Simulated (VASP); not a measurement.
Calculation: PBE GGA, VASP's PBE PAW potentials (set 64) (plane waves; VASP 6.6.1).

VASP input:

File KPOINTS:
```
Automatic
0
G
 1 1 1
0 0 0
```

File POSCAR:
```
PSi215
16.4056120
  1.0000000031   0.0000000000   0.0000000000
  0.0000000000   1.0000000031   0.0000000000
  0.0000000000   0.0000000000   1.0000000031
Si P
215 1
Direct
  0.6667251122   0.0000109846   0.0000115319
  0.7499951706   0.0833856136   0.0833822801
  0.8333515215   0.1666750614   0.0000334536
  0.9166460923   0.2500531800   0.0833680066
  0.8333530982   0.0000307444   0.1666824232
  0.9166142226   0.0834039314   0.2500744480
  0.3333155753   0.0001692521   0.0001464531
  0.4167140965   0.0837003097   0.0836978737
  0.4999865242   0.1668484943   0.0000182168
  0.5833562219   0.2500356421   0.0833671489
  0.6665496586   0.3333695195   0.0000166453
  0.7495394702   0.4166118865   0.0838077897
  0.8330724945   0.4999432095   0.0002039493
  0.9167031410   0.5832492976   0.0833536190
  0.4999745592   0.9999301040   0.1667811640
  0.5834146906   0.0832312951   0.2499204839
  0.6665720546   0.1667774108   0.1667600038
  0.7500928376   0.2499859344   0.2499223140
  0.8334188441   0.3333757075   0.1667225786
  0.9166568276   0.4166613955   0.2501018722
  0.6665787318   0.9999788232   0.3333773033
  0.7496022388   0.0837486339   0.4165914142
  0.8333560285   0.1667658788   0.3333704413
  0.9166559399   0.2500889754   0.4166608876
  0.8331172231   0.0001786672   0.4999423631
  0.9167175034   0.0833919481   0.5832266364
  0.0000391347   0.0000357533   0.0000397823
  0.0833972334   0.0834029492   0.0834001018
  0.1666680901   0.1666610647   0.9999576299
  0.2500859018   0.2500723643   0.0832616671
  0.3333790399   0.3333736830   0.9998777286
  0.4167025366   0.4166765939   0.0832227469
  0.4999834378   0.4999908786   0.9997858573
  0.5832317900   0.5832259909   0.0833430308
  0.6666357980   0.6666379542   0.9999686639
  0.7499579049   0.7499565656   0.0833116720
  0.8333272216   0.8333297705   0.0000197872
  0.9166771002   0.9166797002   0.0833624235
  0.1666658771   0.9999470191   0.1666604244
  0.2500958867   0.0832556631   0.2500712226
  0.3329392300   0.1672410313   0.1672305528
  0.4175439707   0.2503196198   0.2503342884
  0.5000530312   0.3333125817   0.1665014957
  0.5828612519   0.4157947765   0.2504541857
  0.6659505551   0.5002725552   0.1673091005
  0.7499453988   0.5831610318   0.2500826949
  0.8333530100   0.6666627493   0.1666961763
  0.9167537014   0.7499879323   0.2500848617
  0.3333660730   0.9998423251   0.3333757366
  0.4166917306   0.0831193945   0.4167002442
  0.5000628603   0.1662874032   0.3331865835
  0.5829394984   0.2503481364   0.4155643290
  0.6669031490   0.3332953353   0.3331980166
  0.7501526244   0.4166458822   0.4166421110
  0.8334838912   0.4999923440   0.3333707465
  0.9166594247   0.5832747121   0.4166698514
  0.4999992670   0.9997184759   0.4999867106
  0.5832070822   0.0833356785   0.5832136995
  0.6659809528   0.1672544635   0.5002574582
  0.7499225914   0.2501026689   0.5831727608
  0.8334797558   0.3333612761   0.4999730382
  0.9166568302   0.4166700973   0.5832698494
  0.6666322824   0.9999648165   0.6666270748
  0.7499618595   0.0833126385   0.7499612407
  0.8333459630   0.1666990645   0.6666533205
  0.9167395620   0.2500736077   0.7500100965
  0.8333289024   0.0000145293   0.8333266893
  0.9166777357   0.0833673669   0.9166773521
  0.0001231321   0.3333085287   0.0001156583
  0.0836205584   0.4167579996   0.0836179423
  0.1668079261   0.4999890819   0.9999586240
  0.2499644849   0.5834213981   0.0832630695
  0.3333713399   0.6665937472   0.9999789075
  0.4165794187   0.7496182699   0.0837300886
  0.4999496266   0.8331102231   0.0001450678
  0.5832512823   0.9166875821   0.0833405882
  0.9999408693   0.1666574822   0.1666581609
  0.0832265304   0.2500750536   0.2500638605
  0.1671574336   0.3329443625   0.1671692369
  0.2501508446   0.4176393155   0.2502676056
  0.3332383620   0.5001058319   0.1663659240
  0.4156440290   0.5830579702   0.2503639210
  0.5002821897   0.6660268649   0.1672239325
  0.5831678425   0.7499640793   0.2500846584
  0.6666654718   0.8333649517   0.1666953949
  0.7499714983   0.9167787102   0.2500870318
  0.0000841249   0.0001046305   0.3333053673
  0.0835652340   0.0835682242   0.4167772714
  0.1671149265   0.1671346943   0.3329822493
  0.2501143877   0.2501956295   0.4177988194
  0.3329028440   0.3330843422   0.3331669956
  0.4999280275   0.5001192340   0.3333156757
  0.5829386810   0.5829869990   0.4177730896
  0.6660615423   0.6660652440   0.3330821470
  0.7497181638   0.7497106191   0.4168015080
  0.8332038091   0.8332194018   0.3333683433
  0.9166630130   0.9166716059   0.4166848520
  0.1668028449   0.9999291766   0.4999834665
  0.2499149216   0.0831714996   0.5835039130
  0.3332146599   0.1662386253   0.5001825724
  0.4156581384   0.2503860345   0.5829278135
  0.4998760063   0.3332510723   0.4998346463
  0.5828173367   0.4176449516   0.5827787537
  0.6670810403   0.5001247501   0.5001290892
  0.7502100025   0.5834551169   0.5834848368
  0.8334169359   0.6666107406   0.4999894586
  0.9166354804   0.7499567595   0.5832672849
  0.3333803765   0.9999251678   0.6666290051
  0.4165856194   0.0837765627   0.7495738890
  0.5002647795   0.1672786875   0.6659792009
  0.5831681751   0.2500999563   0.7499188680
  0.6659234823   0.3330893360   0.6659134780
  0.7496132221   0.4167846963   0.7496144359
  0.8334405919   0.4999833359   0.6666398718
  0.9166469778   0.5832825106   0.7499835324
  0.4999340462   0.0001976889   0.8330913543
  0.5832418742   0.0833808672   0.9167166195
  0.6666586201   0.1667026215   0.8333372738
  0.7499642946   0.2500790155   0.9167789597
  0.8331477520   0.3333770963   0.8331725601
  0.9166576038   0.4166857986   0.9166551087
  0.0000124127   0.6667336287   0.0000144640
  0.0833857998   0.7499817699   0.0833837193
  0.1666790705   0.8333520950   0.0000318870
  0.2500647219   0.9166608976   0.0833556650
  0.9999420232   0.4999895406   0.1667999863
  0.0831894607   0.5834861738   0.2499344160
  0.1667411832   0.6665764399   0.1667408734
  0.2498053518   0.7503386368   0.2497989100
  0.3333913761   0.8334834612   0.1666830305
  0.4166628529   0.9166744626   0.2501086741
  0.9998484569   0.3333699968   0.3333831542
  0.0831610844   0.4167094688   0.4167190057
  0.1662489112   0.5001956025   0.3332477638
  0.2503209069   0.5831125414   0.4156056557
  0.3331397078   0.6671737402   0.3331243940
  0.4166259370   0.7502887759   0.4166284128
  0.4999890680   0.8335200891   0.3333514614
  0.5832849183   0.9166453785   0.4166491214
  0.9999844980   0.1668520665   0.4999984339
  0.0832439689   0.2500138232   0.5834848939
  0.1663159578   0.3333607345   0.5002498793
  0.2504305780   0.4158270899   0.5829494447
  0.3333108256   0.5001598818   0.4999548808
  0.4178160520   0.5830461024   0.5829837687
  0.5001948263   0.6672330018   0.5001705265
  0.5835747190   0.7503550835   0.5835657384
  0.6666821971   0.8334887388   0.4999751862
  0.7499923024   0.9166686182   0.5832713743
  0.0000084276   0.0000097511   0.6667157275
  0.0833908399   0.0833911144   0.7499944344
  0.1667680165   0.1667793605   0.6665956362
  0.2499854245   0.2500436610   0.7500077719
  0.3332348998   0.3332961601   0.6668848178
  0.4166346660   0.4166357689   0.7501305785
  0.5001469447   0.5000931893   0.6670500850
  0.5834660133   0.5834221326   0.7501624926
  0.6666023115   0.6665862906   0.6665992558
  0.7499663128   0.7499570145   0.7499697784
  0.8333274742   0.8333276610   0.6666440337
  0.9166540664   0.9166531790   0.7499996063
  0.1666796773   0.0000314286   0.8333521015
  0.2500705051   0.0834051835   0.9166128209
  0.3333556748   0.1667923875   0.8333391907
  0.4166603783   0.2500924347   0.9166624266
  0.4999729380   0.3333600635   0.8334630664
  0.5832698794   0.4166648894   0.9166526642
  0.6666394090   0.4999887285   0.8334292121
  0.7499799227   0.5832823711   0.9166450654
  0.8333227866   0.6666608260   0.8333238512
  0.9166529347   0.7499891290   0.9166513509
  0.0000334079   0.8333530064   0.1666829668
  0.0833631038   0.9166596872   0.2500703236
  0.9999460787   0.6666232020   0.3333908666
  0.0837276057   0.7496239464   0.4165880430
  0.1666827903   0.8334669613   0.3333911378
  0.2500991540   0.9166661912   0.4166596378
  0.9997553796   0.5000113564   0.4999957209
  0.0833554134   0.5832218839   0.5832230133
  0.1672097640   0.6660507431   0.5002923420
  0.2500854879   0.7499563124   0.5831701928
  0.3333482914   0.8335169568   0.4999835652
  0.4166460607   0.9166508454   0.5832752093
  0.9999304621   0.3333992785   0.6666383612
  0.0838110875   0.4166271129   0.7495483948
  0.1672917765   0.5003061550   0.6659871902
  0.2500865430   0.5831754211   0.7499488777
  0.3330712655   0.6660970713   0.6660888549
  0.4168059681   0.7497230056   0.7497307996
  0.4999728008   0.8334844799   0.6666751483
  0.5832751568   0.9166639128   0.7499948778
  0.0000348716   0.1666757166   0.8333529346
  0.0833889582   0.2500618382   0.9166297533
  0.1667598167   0.3333674261   0.8333672955
  0.2500973510   0.4166557018   0.9166579256
  0.3333719715   0.4999808157   0.8334618709
  0.4166618212   0.5832738711   0.9166590089
  0.4999964966   0.6665986356   0.8333969674
  0.5832713905   0.7499507719   0.9166241678
  0.6666519859   0.8333258845   0.8333272146
  0.7499947075   0.9166544750   0.9166532254
  0.0001556915   0.8331134564   0.4999446864
  0.0833590636   0.9167022189   0.5832423283
  0.9999720160   0.6666351311   0.6666251115
  0.0833147138   0.7499573091   0.7499600385
  0.1666947259   0.8333604212   0.6666530410
  0.2500799178   0.9167487182   0.7500021659
  0.0002054575   0.4999458043   0.8330728562
  0.0833614438   0.5832521712   0.9167095837
  0.1666981464   0.6666601040   0.8333447397
  0.2500860114   0.7499710637   0.9167678951
  0.3333632083   0.8332124736   0.8332230516
  0.4166803694   0.9167011059   0.9166779763
  0.0000165811   0.8333328179   0.8333277397
  0.0833643932   0.9166790012   0.9166770925
  0.4163762274   0.4165754829   0.4164758282
```

**INCAR**
```
SYSTEM = PSi215
PREC = Normal
ENCUT = 400
EDIFF = 1E-6
NELM = 100
ALGO = Fast
LREAL = Auto
LASPH = .TRUE.
ISMEAR = 0
SIGMA = 0.05
GGA = PE
LWAVE = .FALSE.
LCHARG = .FALSE.
NELMIN = 4
ISYM = 0
ISPIN = 2
NUPDOWN = 1
MAGMOM = 216*0.0046
LORBIT = 11
LHYPERFINE = .TRUE.
```

POTCAR, in this order: Si P (PBE.64 set). Program: vasp_gam. Read from the step before: WAVECAR.

The resulting files:

File OSZICAR:
```
       N       E                     dE             d eps       ncg     rms          rms(c)
DAV:   1    -0.116841564141E+04   -0.11684E+04   -0.29286E-05  2940   0.680E-03    0.512E-03
RMM:   2    -0.116841564101E+04    0.40238E-06   -0.31308E-06  1642   0.184E-03    0.197E-03
RMM:   3    -0.116841564096E+04    0.46770E-07   -0.12547E-06  1659   0.988E-04    0.103E-03
RMM:   4    -0.116841564099E+04   -0.27190E-07   -0.32498E-07  1491   0.527E-04
   1 F= -.11684156E+04 E0= -.11684048E+04  d E =-.216615E-01  mag=     1.0000
```

### OUTCAR
```
------------------------ aborting loop because EDIFF is reached ----------------------------------------
  FORCE on cell =-STRESS in cart. coord.  units (eV):
  Direction    XX          YY          ZZ          XY          YZ          ZX
  --------------------------------------------------------------------------------------
  Total       -0.8921935     -0.8386503     -0.9138245      0.0148400     -0.0064781     -0.0092422
  in kB       -0.3237370     -0.3043086     -0.3315859      0.0053848     -0.0023506     -0.0033536
  external PRESSURE =      -0.3198771 kB  Pullay stress =       0.0000000 kB
  volume of cell :     4415.47
      direct lattice vectors                 reciprocal lattice vectors
    16.405612051  0.000000000  0.000000000     0.060954751  0.000000000  0.000000000
     0.000000000 16.405612051  0.000000000     0.000000000  0.060954751  0.000000000
     0.000000000  0.000000000 16.405612051     0.000000000  0.000000000  0.060954751
 POSITION                                       TOTAL-FORCE (eV/Angst)
 -----------------------------------------------------------------------------------
     10.93803      0.00018      0.00019        -0.002557      0.000835     -0.002196
     12.30413      1.36799      1.36794        -0.000710      0.000381      0.001055
     13.67164      2.73441      0.00055        -0.000404      0.001035     -0.002409
     15.03814      4.10228      1.36770        -0.000202      0.005045      0.001649
     13.67167      0.00050      2.73453        -0.000400      0.000966      0.000779
     15.03762      1.36829      4.10262         0.000589     -0.000069      0.003033
      5.46825      0.00278      0.00240         0.003508      0.003122     -0.002813
      6.83645      1.37315      1.37311        -0.004485      0.002792      0.003406
      8.20258      2.73725      0.00030        -0.001719     -0.006033     -0.005773
      9.57032      4.10199      1.36769         0.005304     -0.007350     -0.009699
     10.93516      5.46913      0.00027         0.006694      0.003180     -0.003159
     12.29665      6.83477      1.37492         0.007076     -0.002847     -0.006109
     13.66706      8.20187      0.00335         0.002733     -0.004114     -0.001889
     15.03908      9.56856      1.36747        -0.005674     -0.000419      0.001966
      8.20239     16.40447      2.73615        -0.001298      0.002668     -0.003193
      9.57128      1.36546      4.10010         0.002014     -0.003241     -0.001643
     10.93552      2.73609      2.73580         0.001870     -0.001234     -0.001523
     12.30573      4.10117      4.10013         0.015747     -0.006517     -0.009170
     13.67275      5.46923      2.73519        -0.000628      0.002859      0.000934
     15.03832      6.83559      4.10307         0.000956      0.001190     -0.001419
     10.93563     16.40526      5.46926         0.005633      0.000859      0.001129
     12.29768      1.37395      6.83444        -0.001651      0.000621      0.001939
     13.67172      2.73590      5.46915         0.003804     -0.000440     -0.000628
     15.03830      4.10286      6.83558        -0.000437     -0.001183     -0.000115
     13.66780      0.00293      8.20186         0.002260      0.003800     -0.002867
     15.03931      1.36810      9.56819        -0.005259      0.000923     -0.000122
      0.00064      0.00059      0.00065        -0.000769      0.000520     -0.001158
      1.36818      1.36828      1.36823         0.002148      0.000251      0.001967
      2.73429      2.73418     16.40492         0.005080      0.005674     -0.002163
      4.10281      4.10259      1.36596        -0.002654      0.003350      0.002442
      5.46929      5.46920     16.40361        -0.002291     -0.002421     -0.002476
      6.83626      6.83583      1.36532        -0.003117      0.004643     -0.004018
      8.20253      8.20266     16.40210         0.003944      0.001493     -0.006573
      9.56827      9.56818      1.36729        -0.001298     -0.000019      0.000449
     10.93657     10.93660     16.40510        -0.004115     -0.004889      0.000012
     12.30352     12.30350      1.36678        -0.001447     -0.000074      0.003175
     13.67124     13.67128      0.00032         0.002560      0.001375     -0.002753
     15.03865     15.03869      1.36761         0.000714     -0.000240      0.001023
      2.73426     16.40474      2.73417         0.004874      0.002401      0.005424
      4.10298      1.36586      4.10257        -0.005441      0.005415      0.006569
      5.46207      2.74369      2.74352        -0.004739      0.004121      0.005186
      6.85006      4.10665      4.10689        -0.001552      0.000014      0.007291
      8.20368      5.46820      2.73156         0.000887     -0.006684     -0.006716
      9.56220      6.82137      4.10885         0.001926     -0.004977      0.001450
     10.92533      8.20728      2.74481         0.000297      0.006932     -0.000525
     12.30331      9.56711      4.10276        -0.004095      0.005019      0.004463
     13.67167     10.93701      2.73475        -0.002100     -0.006224      0.004491
     15.03991     12.30401      4.10280        -0.003376     -0.000409      0.001767
      5.46907     16.40303      5.46923        -0.002953      0.002547     -0.004473
      6.83608      1.36362      6.83622        -0.002614      0.003406     -0.000194
      8.20384      2.72805      5.46613        -0.002556     -0.002687     -0.002808
      9.56348      4.10711      6.81759        -0.007317      0.002686      0.011133
     10.94095      5.46791      5.46632         0.005660     -0.002709      0.002533
     12.30671      6.83533      6.83527        -0.001251      0.002608      0.001214
     13.67381      8.20268      5.46915        -0.002515      0.000033     -0.005570
     15.03836      9.56898      6.83572        -0.002915      0.006240     -0.001860
      8.20279     16.40099      8.20259         0.002680     -0.000371      0.004785
      9.56787      1.36717      9.56798         0.000389      0.001565     -0.000721
     10.92583      2.74391      8.20703        -0.001289      0.006195      0.001212
     12.30294      4.10309      9.56731        -0.002594     -0.001778     -0.003243
     13.67375      5.46900      8.20236        -0.002507     -0.003963      0.004256
     15.03832      6.83573      9.56890        -0.002984     -0.001340      0.004505
     10.93651     16.40503     10.93643        -0.003980      0.003856     -0.002310
     12.30358      1.36679     12.30357        -0.002393      0.001629     -0.003450
     13.67155      2.73480     10.93686        -0.002200      0.005820     -0.004255
     15.03967      4.10261     12.30437        -0.002445      0.003437     -0.004264
     13.67127      0.00024     13.67123         0.002199     -0.000916      0.002907
     15.03866      1.36769     15.03865         0.000585     -0.001203      0.000515
      0.00202      5.46813      0.00190         0.000114      0.004595     -0.001588
      1.37185      6.83717      1.37180         0.005382     -0.004534      0.006604
      2.73659      8.20263     16.40493        -0.002937     -0.000987     -0.002910
      4.10082      9.57139      1.36598        -0.002319      0.000091     -0.003679
      5.46916     10.93588     16.40527         0.001784      0.003236     -0.002172
      6.83424     12.29795      1.37364         0.003087      0.002760      0.001004
      8.20198     13.66768      0.00238        -0.004211     -0.000373      0.000451
      9.56859     15.03882      1.36725        -0.001714     -0.002665      0.002304
     16.40464      2.73412      2.73413        -0.000350      0.004754      0.005705
      1.36538      4.10263      4.10245         0.006803     -0.000734      0.005336
      2.74232      5.46216      2.74251         0.006062     -0.004195      0.005886
      4.10388      6.85163      4.10579         0.008255      0.002033      0.004874
      5.46698      8.20454      2.72933        -0.005175      0.003181     -0.002208
      6.81889      9.56542      4.10737        -0.002768     -0.005045      0.003080
      8.20744     10.92658      2.74341         0.001381     -0.001460      0.005794
      9.56723     12.30362      4.10279         0.002235     -0.005560      0.001928
     10.93706     13.67186      2.73474        -0.005111     -0.003330      0.005165
     12.30374     15.04032      4.10283        -0.001507     -0.003458      0.001735
      0.00138      0.00172      5.46808         0.000470      0.005284      0.002987
      1.37094      1.37099      6.83749         0.008120      0.008684     -0.004161
      2.74162      2.74195      5.46278         0.007856      0.006979     -0.000628
      4.10328      4.10461      6.85425         0.013223      0.008912     -0.012173
      5.46147      5.46445      5.46581         0.013186      0.013625      0.018708
      8.20163      8.20476      5.46825        -0.008999     -0.009489      0.010187
      9.56347      9.56426      6.85382        -0.008838     -0.004291      0.000064
     10.92715     10.92721      5.46442        -0.009522     -0.008767     -0.000255
     12.29959     12.29946      6.83788        -0.004876     -0.004465     -0.004901
     13.66922     13.66947      5.46911        -0.002772     -0.002735      0.004529
...
```
(Selected blocks of OUTCAR.)

The supercell is sampled at Γ alone, which is coarse: total energies, pressure and levels can be off, energies of defects by several tenths of an eV.

The cell is a supercell with a defect, built from Si (diamond): P_Si.
